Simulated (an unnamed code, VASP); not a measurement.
# Pb (Pb strained to the junction's net) in two plane-wave programs

Aim: how closely do two programs agree when they are given the same cell, functional and k mesh? The structure shown is the end of the unnamed-code relaxation below.

Program: the unnamed code. Level of theory: plane waves, with VASP 6.6.1 beside it; PBE with D3(BJ). Results are calculated unless marked as measured.

**1. The structure**

It takes space group R-3m (No. 166, trigonal). Conventional cell: a = 3.640 Å, b = 3.640 Å, c = 8.303 Å, α = 90.00°, β = 90.00°, γ = 120.00°. Nearest to Pb lie 12 Pb at 3.48 to 3.64 Å.

**2. The unnamed code: relaxation, PBE with D3(BJ)**

The unnamed code runs on its default PAW (the set named soft_2) files.

This run makes the geometry at which the two programs are then compared.

Input file input.yaml:

```yaml
crystal:
  lattice:
    - [3.64, 0.0, 0.0]
    - [-1.82, 3.1523324698, 0.0]
    - [0.0, 0.0, 8.5694665909]
  atoms:
    - { symbol: Pb, position: [0.0, 0.0, 0.0] }
    - { symbol: Pb, position: [0.3333333333, 0.6666666667, 0.3333333333] }
    - { symbol: Pb, position: [0.6666666667, 0.3333333333, 0.6666666667] }
kpoints:
  mp_grid: { grid: [12, 12, 4] }
scf:
  occupations: { method: fermi_dirac, width: 0.1 }
  max_iter: 150
hamiltonian:
  xc: pbe
  dispersion: d3bj
relax:
  f_tol: 0.01
  max_steps: 40
  cell: { fix: [a, b, angles] }
```

Started as:

```sh
$ dft run input.yaml --threads 8 --pin off --max-ram 16384MiB --backend cpu --events-out ev --progress --plain --runs-dir out
```

Numbers of over 12 decimals in the logs are rounded to 6 here.

What it wrote:

```text
Engine: dft, aarch64-unknown-linux-gnu
Pseudopotentials: kind: paw
Pseudopotential: Pb, paw, valence charge 14, recommended cutoff 420 eV (normal), Pb.paw
Functional definition: PBE
  parameter kappa = 0.804
  parameter beta = 0.066725
  exchange = pbe_x(kappa = kappa, mu = beta*pi^2/3)
  correlation = pbe_c(beta = beta)
Crystal: 3 atoms, lattice volume = 98.330 Å³
Basis set: ecut = 420 eV, 1925 PW (Γ), exchange–correlation on 50×50×120 points (8 copies of the dense FFT grid, shifted against one another)
Bands: 26, of which v1, the nominal top of the filled ones, is band 21 counted from 1 (20 counted from 0)
Symmetry: 36 space group operations
Space group: R-3m (ITA 166), of the structure as read, at distance tolerance 4.6e-5 Å
k-points: 69 of 576
Non-local potential: Pb, projectors of the file, l = 0: 2, l = 1: 2, l = 2: 2, l = 3: 2
PAW form: soft (Blöchl's): semilocal exchange-correlation on the pseudo side does not see the compensation charge
PAW one-centre angular grid: Pb, 590 points (default); XC on 64 Gauss nodes
Initial density: superposition of atomic densities (neutral atoms: chi_scale 0, normalization atom), corrected by the library's trained network
Initial wavefunctions: pseudopotential atomic-orbital guess
Functional: x = pbe(κ = 0.804, μ = 0.219515), c = pbe(β = 0.066725)
SCF iter   1: F=—  HF=-35720.411039 eV  |F-HF|=—  |Δ(HF+E_count)|=         —  Δρ=5.03e-4  dr2=1.97e-4  ethr=1.77e-3  ⟨swp⟩=6.3  Hψ=8316  notcnv=0
preconditioner: auto → Kerker (q_TF=auto, 2.368 Å⁻¹)  [metal: Δε(μ)=0.039 eV  Ē_g=16.104 eV  σ=0.100 eV  W_gap=0.10  n_scr=24 (ndim 8)  ℏωp=24.3 eV  f_vac=0.000  D(μ)=1.56/eV (n_scr^D=4)]
SCF iter   2: F=—  HF=-35720.408679 eV  |F-HF|=—  |Δ(HF+E_count)|=   2.36e-3  Δρ=4.36e-4  dr2=8.09e-5  ethr=4.69e-7  ⟨swp⟩=3.0  Hψ=4631  notcnv=0
SCF iter   3: F=—  HF=-35720.408748 eV  |F-HF|=—  |Δ(HF+E_count)|=   6.95e-5  Δρ=2.21e-4  dr2=2.25e-5  ethr=1.93e-7  ⟨swp⟩=2.0  Hψ=1954  notcnv=0
SCF iter   4: F=—  HF=-35720.408773 eV  |F-HF|=—  |Δ(HF+E_count)|=   2.51e-5  Δρ=3.28e-5  dr2=9.12e-7  ethr=5.35e-8  ⟨swp⟩=2.0  Hψ=2220  notcnv=0
SCF iter   5: F=—  HF=-35720.408773 eV  |F-HF|=—  |Δ(HF+E_count)|=   2.37e-7  Δρ=1.22e-5  dr2=1.61e-7  ethr=2.17e-9  ⟨swp⟩=2.5  Hψ=2821  notcnv=0
SCF iter   6: F=-35720.408773 eV  HF=-35720.408773 eV  |F-HF|=9.20e-9  |Δ(HF+E_count)|=   6.00e-8  Δρ=3.78e-6  dr2=1.36e-8  ethr=2.38e-10  ⟨swp⟩=4.0  Hψ=6321  notcnv=0
SCF 1 converged in 6 iterations: F = -35720.408773 eV  dr2 = 1.36e-8
  greatest PAW one-centre occupation: 0.978 electrons in one spin orbital (limit 2), on the Pb atom at site 2 (counted from 0), in its partial waves of l = 2
relax step   1: F+E_penalty+E_count = -35720.40877340 eV  Δ(F+E_penalty+E_count) = +0.000e0 eV  max|allowed force component| = 1.923e-26 eV/Å  Δτ_max = 0.0000 Å  P = -2.695 GPa  Ω = 98.330 Å³  fix = [a, b, alpha, beta, gamma]  reactions: a -2.907, b -2.907 GPa  (6 SCF iters, dr2 threshold 1.00e-7 eV, accepted)
[...]
relax step   2: F+E_penalty+E_count = -35720.43108162 eV  Δ(F+E_penalty+E_count) = -2.231e-2 eV  max|allowed force component| = 1.648e-26 eV/Å  Δτ_max = 0.0000 Å  P = -1.692 GPa  Ω = 95.784 Å³  energy of the carried Pulay correction = +3.492e-4 eV  fix = [a, b, alpha, beta, gamma]  reactions: a -2.327, b -2.327 GPa  (4 SCF iters, dr2 threshold 3.00e-7 eV, accepted)
[...]
relax step   3: F+E_penalty+E_count = -35720.43183644 eV  Δ(F+E_penalty+E_count) = -7.548e-4 eV  max|allowed force component| = 1.378e-26 eV/Å  Δτ_max = 0.0000 Å  P = -1.430 GPa  Ω = 95.202 Å³  energy of the carried Pulay correction = +4.312e-4 eV  fix = [a, b, alpha, beta, gamma]  reactions: a -2.172, b -2.172 GPa  (4 SCF iters, dr2 threshold 3.00e-7 eV, accepted)
[...]
relax step   4: F+E_penalty+E_count = -35720.43183826 eV  Δ(F+E_penalty+E_count) = -1.817e-6 eV  max|allowed force component| = 5.458e-27 eV/Å  Δτ_max = 0.0000 Å  P = -1.460 GPa  Ω = 95.269 Å³  energy of the carried Pulay correction = +4.217e-4 eV  fix = [a, b, alpha, beta, gamma]  reactions: a -2.190, b -2.190 GPa  (3 SCF iters, dr2 threshold 7.54e-9 eV, accepted)
[...]
relax step   5: F+E_penalty+E_count = -35720.43144022 eV  Δ(F+E_penalty+E_count) = +3.980e-4 eV  max|allowed force component| = 1.666e-28 eV/Å  Δτ_max = 0.0000 Å  P = -1.463 GPa  Ω = 95.269 Å³  fix = [a, b, alpha, beta, gamma]  reactions: a -2.191, b -2.191 GPa  stress off target by 5.21e-3 GPa on what of the cell is left free  SCF on the basis re-selected at this cell (its energy is not comparable with the rows above)  (5 SCF iters)
basis re-selected at this cell: Δ(F+E_penalty+E_count) = +3.980e-4 eV, ΔP = -0.002 GPa vs the last step (what re-selecting the basis moved, of the pressure what is left beyond the Pulay correction that the steps carried, after the strain that the cell walked since its last selection, with what the two solves' SCF thresholds leave and, on support functions, any second-order correction that the steps lacked; it is no m [...]
SCF converged after 5 iterations
Free energy (F): -35720.431440 eV
Harris-Foulkes:  -35720.431440 eV  (|F-HF|=0.00e0)
Internal energy: -35720.382002 eV  (E = F + TS)
E sigma→0 (E₀):  -35720.406721 eV
Entropy (-TS):   -0.049438 eV (-16.479 meV/atom)
Fermi energy:    10.257802 eV
--- Per-component energies (eV) ---
  E_band       = -136.985440
  E_kinetic    = 865.482105
  E_local      = -3141.957656  (includes V_loc(G=0)·N_el)
  E_nonlocal   = 1048.552624
  E_hartree    = 1245.676272
  E_xc         = -661.896548
  E_vxc        = -396.857056  (∫ρ·V_xc dr)
  E_paw        = -31216.276398  (= ΣΔE_a)
  E_vpaw       = -1003.558096  (= ΣTr[D̂ρ^β])
  E_aug_tail   = 0.000148  (compensation charges beyond the density's cutoff)
  E_ewald      = -3858.788847
  E_disp       = -1.173702  (pairwise vdW)
  E_smearing   = -0.049438  (= −TS)
  E_closure    = 0.000000  (closes the sum)
  Σ components = -35720.431440   (vs F -35720.431440, Δ=0.00e0)
--- Forces (eV/Å), atoms counted from 1 ---
  atom   1  Pb     0.00000000     0.00000000     0.00000000
  atom   2  Pb     0.00000000     0.00000000     0.00000000
  atom   3  Pb     0.00000000    -0.00000000    -0.00000000
  max |Σ_I F_I| component: 1.17e-28 eV/Å
--- Stress (GPa, compression-positive) ---
       -2.191442      -0.000000       0.000000
       -0.000000      -2.191442       0.000000
        0.000000       0.000000      -0.005206
  P = ⅓ Tr σ = -1.4627 GPa (-14.627 kbar)
--- Relaxed structure (4 steps of the walk, 4 accepted, 1 SCFs on fresh bases) ---
  F+E_penalty+E_count = -35720.43144022 eV   max|allowed force component| = 1.666e-28 eV/Å   (the final SCF, on the basis selected at the relaxed cell)
  cell:  # Å, volume = 95.2693 Å³
    - [3.640000, 0, 0]
    - [-1.820000, 3.152332, 0]
    - [0, 0, 8.302701]
  atoms:
    - { symbol: Pb, position: [0, 0, 0] }
    - { symbol: Pb, position: [0.333333, 0.666667, 0.333333] }
    - { symbol: Pb, position: [0.666667, 0.333333, 0.666667] }
```

Elapsed: 5.8 s, on 8 threads of Arm Neoverse V1, shared host; peak memory 0.55 GiB.

**3. VASP: single point, PBE with D3(BJ)**

The same cell, functional, mesh and smearing now go to VASP, with its own data sets.

Lines of VASP's logs that name or quote its potential files are left out.

Input file INCAR:

```
  ALGO = Normal
  EDIFF = 1E-6
  ENCUT = 520
  GGA = PE
  ISIF = 2
  ISMEAR = -1
  IVDW = 12
  LASPH = True
  LCHARG = True
  LELF = True
  LREAL = False
  LVHAR = True
  LWAVE = False
  NBANDS = 28
  NELM = 80
  PREC = Accurate
  SIGMA = 0.1
```

Input file POSCAR:

```
Pb
1.0
    3.6400000000      0.0000000000      0.0000000000
   -1.8200000000      3.1523324698      0.0000000000
    0.0000000000      0.0000000000      8.3027012242
Pb
3
Direct
    0.0000000000      0.0000000000      0.0000000000
    0.3333333333      0.6666666667      0.3333333333
    0.6666666667      0.3333333333      0.6666666667
```

Input file KPOINTS:

```
k-points
0
Gamma
  12 12 4
```

Potentials, in the order of the species: Pb_d (PBE family, release 64).

Started as:

```sh
$ mpirun -np 1 vasp_std > vasp.out
```

What it wrote:

```text
[banner, memory and clock lines left out]
POSCAR found type information on POSCAR Pb
 POSCAR found :  1 types and       3 ions
 LDA part: xc-table for (Slater+PW92), standard interpolation
 POSCAR, INCAR and KPOINTS ok, starting setup
 FFT: planning ... GRIDC
 FFT: planning ... GRID_SOFT
 FFT: planning ... GRID
 WAVECAR not read
 entering main loop
N       E                     dE             d eps       ncg     rms          rms(c)
DAV:   1     0.479925682820E+03    0.47993E+03   -0.20680E+04  3864   0.179E+03
DAV:   2     0.295465269469E+02   -0.45038E+03   -0.44330E+03  3880   0.464E+02
DAV:   3    -0.919296098180E+01   -0.38739E+02   -0.38147E+02  4764   0.175E+02
DAV:   4    -0.106668928245E+02   -0.14739E+01   -0.14720E+01  4532   0.390E+01
DAV:   5    -0.107341419492E+02   -0.67249E-01   -0.67247E-01  5168   0.721E+00    0.850E-01
DAV:   6    -0.107116387159E+02    0.22503E-01   -0.62282E-02  5392   0.269E+00    0.435E-01
DAV:   7    -0.107060150938E+02    0.56236E-02   -0.21582E-02  4980   0.171E+00    0.154E-01
DAV:   8    -0.107060202679E+02   -0.51740E-05   -0.19039E-03  4584   0.566E-01    0.259E-02
DAV:   9    -0.107059877419E+02    0.32526E-04   -0.12218E-04  5032   0.146E-01    0.972E-03
DAV:  10    -0.107059868802E+02    0.86162E-06   -0.99835E-06  4740   0.264E-02
   1 F= -.11879269E+02 E0= -.11854607E+02  d E =-.493254E-01
```

From OUTCAR (step 3):

```text
 ion  position               nearest neighbor table
   1  0.000  0.000  0.000-   2 3.48   3 3.48   3 3.48   2 3.48   3 3.48   2 3.48
   2  0.333  0.667  0.333-   1 3.48   1 3.48   1 3.48   3 3.48   3 3.48   3 3.48
   3  0.667  0.333  0.667-   1 3.48   1 3.48   1 3.48   2 3.48   2 3.48   2 3.48

   3 primitive cells build up your supercell.

   3 primitive cells build up your supercell.

----------------------------------------------------------------------------------------

  volume of cell :      31.7564

  direct lattice vectors                    reciprocal lattice vectors
     1.820000000  1.050777490 -2.767567075     0.274725275  0.158612711 -0.120442730
     0.000000000 -2.101554980 -2.767567074    -0.000000000 -0.317225423 -0.120442730
    -1.820000000  1.050777490 -2.767567074    -0.274725275  0.158612711 -0.120442730

 Following reciprocal coordinates:
            Coordinates               Weight
  0.000000  0.000000  0.000000      1.000000
  0.083333  0.000000  0.000000      6.000000
  0.166667  0.000000  0.000000      6.000000
  0.250000  0.000000  0.000000      6.000000
  0.333333  0.000000  0.000000      6.000000
[...]
13     -10.0698      2.00000
     14     -10.0332      2.00000
     15     -10.0332      2.00000
     16      -1.9969      2.00000
     17      -0.5177      2.00000
     18      -0.5177      2.00000
     19       4.3328      2.00000
     20       4.3328      2.00000
     21       5.7405      1.99991
     22       6.6666      1.34597
     23       6.6666      1.34596
     24       7.0851      0.06080
     25       9.6659      0.00000
     26       9.6659      0.00000
     27      12.3105      0.00000
     28      14.6256      0.00000

 k-point    18 :       0.3333    0.2500    0.0000
  band No.  band energies     occupation
      1     -10.3610      2.00000
      2     -10.3298      2.00000
      3     -10.3154      2.00000
      4     -10.2432      2.00000
      5     -10.1971      2.00000
      6     -10.1837      2.00000
      7     -10.1385      2.00000
      8     -10.1371      2.00000
      9     -10.1315      2.00000
     10     -10.1098      2.00000
     11     -10.1013      2.00000
     12     -10.0819      2.00000
     13     -10.0653      2.00000
     14     -10.0494      2.00000
     15     -10.0330      2.00000
     16      -1.2289      2.00000
     17      -0.6426      2.00000
     18      -0.2530      2.00000
     19       4.2915      2.00000
     20       4.4989      2.00000
     21       4.9063      2.00000
     22       5.7133      1.99993
     23       6.3403      1.96348
     24       6.4141      1.92511
     25      10.1034      0.00000
     26      10.4722      0.00000
     27      11.4113      0.00000
     28      13.7479      0.00000

 k-point    19 :       0.3333    0.3333    0.0000
  band No.  band energies     occupation
      1     -10.3404      2.00000
      2     -10.3404      2.00000
      3     -10.3404      2.00000
      4     -10.1886      2.00000
      5     -10.1886      2.00000
      6     -10.1886      2.00000
      7     -10.1316      2.00000
      8     -10.1316      2.00000
      9     -10.1316      2.00000
     10     -10.1026      2.00000
     11     -10.1026      2.00000
     12     -10.1026      2.00000
     13     -10.0589      2.00000
     14     -10.0589      2.00000
     15     -10.0589      2.00000
     16      -0.6083      2.00000
     17      -0.6083      2.00000
     18      -0.6083      2.00000
     19       5.0718      2.00000
     20       5.0718      2.00000
     21       5.0718      2.00000
     22       5.2528      2.00000
     23       5.2528      2.00000
     24       5.2528      2.00000
     25      10.7891      0.00000
     26      10.7891      0.00000
     27      10.7891      0.00000
     28      14.0411      0.00000

 k-point    20 :       0.0000    0.0000    0.2500
  band No.  band energies     occupation
      1     -10.2847      2.00000
      2     -10.2847      2.00000
      3     -10.2803      2.00000
      4     -10.2533      2.00000
      5     -10.2533      2.00000
      6     -10.2499      2.00000
      7     -10.2290      2.00000
      8     -10.2259      2.00000
      9     -10.2259      2.00000
     10     -10.1446      2.00000
     11     -10.1446      2.00000
     12     -10.1299      2.00000
     13     -10.1299      2.00000
     14     -10.0254      2.00000
     15     -10.0254      2.00000
     16      -4.5440      2.00000
     17      -3.4077      2.00000
     18      -1.3632      2.00000
     19       3.8922      2.00000
     20       8.2458      0.00000
     21      11.4638      0.00000
     22      11.4638      0.00000
     23      12.2053      0.00000
     24      12.2053      0.00000
     25      13.1682      0.00000
     26      13.1682      0.00000
     27      13.2741      0.00000
     28      14.9051      0.00000

 [... further k-points ...]

------------------------ aborting loop because EDIFF is reached ----------------------------------------

 Edisp (eV)   -1.17328

 E8    (eV) :    -0.5950

  FORCE on cell =-STRESS in cart. coord.  units (eV):
  Direction    XX          YY          ZZ          XY          YZ          ZX
  --------------------------------------------------------------------------------------
  augment   370.63333   370.63337   370.31359     0.00003    -0.00000     0.00000
  -------------------------------------------------------------------------------------
  Total      -1.33123    -1.33123    -0.03787     0.00000    -0.00000     0.00000
  in kB     -22.38782   -22.38782    -0.63689     0.00000    -0.00000     0.00000
  external pressure =      -15.14 kB  Pullay stress =        0.00 kB

 VOLUME and BASIS-vectors are now :
 -----------------------------------------------------------------------------
  energy-cutoff  :      520.00
  volume of cell :       95.27
      direct lattice vectors                 reciprocal lattice vectors
     3.640000000  0.000000000  0.000000000     0.274725275  0.158612711  0.000000000
    -1.820000000  3.152332470  0.000000000     0.000000000  0.317225423  0.000000000
     0.000000000  0.000000000  8.302701224     0.000000000  0.000000000  0.120442730

 POSITION                                       TOTAL-FORCE (eV/Angst)
 -----------------------------------------------------------------------------------
      0.00000      0.00000      0.00000        -0.000000     -0.000000      0.000000
     -0.00000      2.10155      2.76757        -0.000000      0.000000     -0.000000
      1.82000      1.05078      5.53513         0.000000     -0.000000      0.000000
 -----------------------------------------------------------------------------------
    total drift:                               -0.000000      0.000000     -0.000000

  FREE ENERGIE OF THE ION-ELECTRON SYSTEM (eV)
  ---------------------------------------------------
  free  energy   TOTEN  =       -11.8792694028 eV

  energy  without entropy=      -11.8299440018  energy(sigma->0) =      -11.85460670

[... 4 further parts left out ...]
```

The run ends at a pressure of -1.51 GPa.

**4. Side by side**

Known differences besides the potentials themselves: the cutoff is 420 eV in the unnamed code and 520 eV in VASP; the unnamed code's pressure holds a Pulay correction, VASP's none. Total energies have different zeros and are not compared.

Both answers:

```tsv
quantity	unnamed code	VASP	difference
pressure (GPa)	-1.46	-1.51	+0.05
```

**5. Outcome**

```json
{"difference in pressure (single point, PBE with D3(BJ))": "0.051 GPa"}
```

**Reading.** The difference in pressure is 0.051 GPa (single point, PBE with D3(BJ)), within the 1 GPa picked in this series as the mark of a large difference. 1 further pair of this series is not shown here. Such differences can come from data sets, numerical settings and the points named under the comparisons, not from the functional's error against experiment.

[Lines on the potential files, build, host, timing and source positions are cut from VASP's logs without a mark.]

[Logs are printed without paths, hosts, clocks, repeated set-up lines and the standing remarks that a program may print on its own settings, such as how far it seeks lower states.]

[Hosts, paths, dates, database ids (printed as entryN), source tags and the programs' standing remarks are cut or masked in the printed files.]

[VASP runs that did not converge can be left out without a line of their own.]
